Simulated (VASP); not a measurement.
All values below come from PBEsol GGA with spin-orbit coupling, VASP's PBE PAW potentials (set 64) (plane waves; VASP).

VASP input:

**INCAR**
```
# general
SYSTEM        = TcSnO3
PREC          = Accurate
ENCUT         = 400
LREAL         = .False.   # projection in real space or not
LASPH         = .True.

# electronic loop
EDIFF         = 1E-6
NELM          = 100   # most electronic steps
ALGO          = Normal   # blocked Davidson
LMAXMIX       = 4   # l cut-off of mixed one-centre charges

# smearing
ISMEAR        = 0
SIGMA         = 0.272

# functional
GGA           = PS   # PBEsol
GGA_COMPAT    = .False.

# spin
MAGMOM        = 15*0.0
LSORBIT       = .True.
LNONCOLLINEAR = .True.

# ions
ISIF          = 2   # forces and stress, cell fixed

# output
LWAVE         = .False.
LCHARG        = .False.
LORBIT        = 11
```

File POSCAR:
```
TcSnO3
3.6649950
  1.0000000000   0.0000000000   0.0000000000
  0.0000000000   1.0000000000   0.0000000000
  0.0000000000   0.0000000000   1.0000000000
Sn Tc O
1 1 3
Cart
  0.0000000000   0.0000000000   0.0000000000
  0.5000000000   0.5000000000   0.5000000000
  0.0000000000   0.5000000000   0.5000000000
  0.5000000000   0.5000000000   0.0000000000
  0.5000000000   0.0000000000   0.5000000000
```

File KPOINTS:
```
kpoints
0
gamma
  7 7 7
0 0 0
```

POTCAR, in this order: Sn_d Tc_pv O (PBE.64 set). Program: vasp_ncl.

Output of the run:

File OSZICAR:
```
       N       E                     dE             d eps       ncg     rms          rms(c)
DAV:   1     0.626953363882E+03    0.62695E+03   -0.19587E+04  2440   0.210E+03
DAV:   2     0.577993337580E+02   -0.56915E+03   -0.54833E+03  2348   0.651E+02
DAV:   3    -0.350191375118E+02   -0.92818E+02   -0.89335E+02  2456   0.225E+02
DAV:   4    -0.410393394357E+02   -0.60202E+01   -0.59034E+01  2514   0.614E+01
DAV:   5    -0.412532204200E+02   -0.21388E+00   -0.21254E+00  2710   0.117E+01    0.488E+01
DAV:   6    -0.358594056650E+02    0.53938E+01   -0.31069E+01  2850   0.501E+01    0.166E+01
DAV:   7    -0.356234556851E+02    0.23595E+00   -0.44025E+00  2482   0.178E+01    0.151E+01
DAV:   8    -0.355363195411E+02    0.87136E-01   -0.34335E-01  2700   0.563E+00    0.900E-01
DAV:   9    -0.355357835245E+02    0.53602E-03   -0.40952E-02  2782   0.144E+00    0.426E-01
DAV:  10    -0.355358236343E+02   -0.40110E-04   -0.12570E-03  2662   0.425E-01    0.222E-01
DAV:  11    -0.355359396532E+02   -0.11602E-03   -0.63949E-04  2904   0.500E-01    0.439E-02
DAV:  12    -0.355358975396E+02    0.42114E-04   -0.21112E-04  2932   0.259E-01    0.167E-02
DAV:  13    -0.355358995544E+02   -0.20148E-05   -0.21813E-05  2464   0.328E-02    0.587E-03
DAV:  14    -0.355358993934E+02    0.16097E-06   -0.12873E-06  1882   0.116E-02
   1 F= -.35535899E+02 E0= -.35501689E+02  d E =-.684206E-01  mag=     0.0000    -0.0000    -0.0000
```

File OUTCAR:
```
------------------------ aborting loop because EDIFF is reached ----------------------------------------
  FORCE on cell =-STRESS in cart. coord.  units (eV):
  Direction    XX          YY          ZZ          XY          YZ          ZX
  --------------------------------------------------------------------------------------
  Total       18.1985440     18.1985440     18.1985440      0.0000000     -0.0000000      0.0000000
  in kB      592.2799981    592.2799981    592.2799981      0.0000000     -0.0000000      0.0000000
  external PRESSURE =     592.2799981 kB  Pullay stress =       0.0000000 kB
  volume of cell :       49.23
      direct lattice vectors                 reciprocal lattice vectors
     3.664995000  0.000000000  0.000000000     0.272851668  0.000000000  0.000000000
     0.000000000  3.664995000  0.000000000     0.000000000  0.272851668  0.000000000
     0.000000000  0.000000000  3.664995000     0.000000000  0.000000000  0.272851668
 POSITION                                       TOTAL-FORCE (eV/Angst)
 -----------------------------------------------------------------------------------
      0.00000      0.00000      0.00000         0.000000      0.000000      0.000000
      1.83250      1.83250      1.83250         0.000000      0.000000      0.000000
      0.00000      1.83250      1.83250         0.000000      0.000000      0.000000
      1.83250      1.83250      0.00000         0.000000      0.000000      0.000000
      1.83250      0.00000      1.83250         0.000000      0.000000      0.000000
 -----------------------------------------------------------------------------------
    total drift:                                0.000000     -0.000000     -0.000000
  FREE ENERGIE OF THE ION-ELECTRON SYSTEM (eV)
  ---------------------------------------------------
  free  energy   TOTEN  =       -35.5358993934 eV

  energy  without entropy=      -35.4674788425  energy(sigma->0) =      -35.50168912

 total charge

# of ion       s       p       d       tot
------------------------------------------
    1        1.502   0.537  10.056  12.095
    2        0.551   6.993   5.474  13.018
    3        1.606   3.557   0.000   5.164
    4        1.606   3.557   0.000   5.164
    5        1.606   3.557   0.000   5.164
--------------------------------------------------
tot          6.872  18.202  15.530  40.604

 magnetization (x)

# of ion       s       p       d       tot
------------------------------------------
    1        0.000  -0.000   0.000   0.000
    2       -0.000  -0.000   0.000  -0.000
    3        0.000  -0.000   0.000  -0.000
    4       -0.000  -0.000   0.000  -0.000
    5        0.000   0.000   0.000   0.000
--------------------------------------------------
tot         -0.000  -0.000   0.000  -0.000

 magnetization (y)

# of ion       s       p       d       tot
------------------------------------------
    1        0.000   0.000   0.000   0.000
    2       -0.000   0.000   0.000   0.000
    3       -0.000  -0.000   0.000  -0.000
    4       -0.000   0.000   0.000  -0.000
    5       -0.000   0.000   0.000   0.000
--------------------------------------------------
tot         -0.000   0.000   0.000   0.000

 magnetization (z)

# of ion       s       p       d       tot
------------------------------------------
    1        0.000  -0.000   0.000  -0.000
    2        0.000   0.000   0.000   0.000
    3        0.000   0.000   0.000   0.000
    4        0.000  -0.000   0.000   0.000
    5        0.000  -0.000   0.000  -0.000
--------------------------------------------------
tot          0.000  -0.000   0.000   0.000

 Ion:    1  E_soc:     -0.0658238

 Ion:    2  E_soc:     -0.1730116

 Ion:    3  E_soc:     -0.0003041

 Ion:    4  E_soc:     -0.0003041

 Ion:    5  E_soc:     -0.0003041
```
(Selected blocks of OUTCAR.)

OUTCAR:
```
 val. band max:       12.5880697876   @ k =   0.2857   0.2857   0.2857

 cond. band min:      12.7735293126   @ k =   0.4286   0.4286   0.1429


 Fermi energy:        12.6459015390

 k-point     1 :       0.0000    0.0000    0.0000
  band No.  band energies     occupation
      1     -30.3106      1.00000
      2     -30.3106      1.00000
      3     -27.5683      1.00000
      4     -27.5683      1.00000
      5     -27.5683      1.00000
      6     -27.5683      1.00000
      7     -10.7025      1.00000
      8     -10.7025      1.00000
      9     -10.7025      1.00000
     10     -10.7025      1.00000
     11     -10.0582      1.00000
     12     -10.0582      1.00000
     13      -9.7673      1.00000
     14      -9.7673      1.00000
     15      -9.7673      1.00000
     16      -9.7673      1.00000
     17      -9.5870      1.00000
     18      -9.5870      1.00000
     19      -8.4658      1.00000
     20      -8.4658      1.00000
     21      -8.4658      1.00000
     22      -8.4658      1.00000
     23       4.5360      1.00000
     24       4.5360      1.00000
     25       4.8126      1.00000
     26       4.8126      1.00000
     27       4.8126      1.00000
     28       4.8126      1.00000
     29       5.7814      1.00000
     30       5.7814      1.00000
     31       7.1471      1.00000
     32       7.1471      1.00000
     33       7.1471      1.00000
     34       7.1471      1.00000
     35       7.1633      1.00000
     36       7.1633      1.00000
     37       7.8804      1.00000
     38       7.8804      1.00000
     39       8.0802      1.00000
     40       8.0802      1.00000
     41       8.0802      1.00000
     42       8.0802      1.00000
     43       9.4549      1.00000
     44       9.4549      1.00000
     45       9.4549      1.00000
     46       9.4549      1.00000
     47       9.6193      1.00000
     48       9.6193      1.00000
     49      14.4868      0.00000
     50      14.4868      0.00000
     51      14.4868      0.00000
...
```

At this cut-off the stress carries a Pulay error, which pulls relaxed volumes low.

The structure was generated: TcSnO3 was put into an ordered model structure, which need not be its known phase. The cell was not relaxed at this level. All moments started at zero and the run stayed non-magnetic; no magnetic order was tried, though one may lie lower. This state is a metal: the printed valence band maximum and conduction band minimum are only the levels nearest the Fermi energy on this k-mesh, not the edges of a gap. The run is one of a series of settings (GGA_COMPAT = .FALSE., LNONCOLLINEAR = .TRUE., LSORBIT = .TRUE., MAGMOM = 0.0 0.0 0.0 0.0 0.0 0.0 0.0 0.0 0.0 0.0 0.0 0.0 0.0 0.0 0.0, program vasp_ncl against the base run), some of them coarse on purpose.
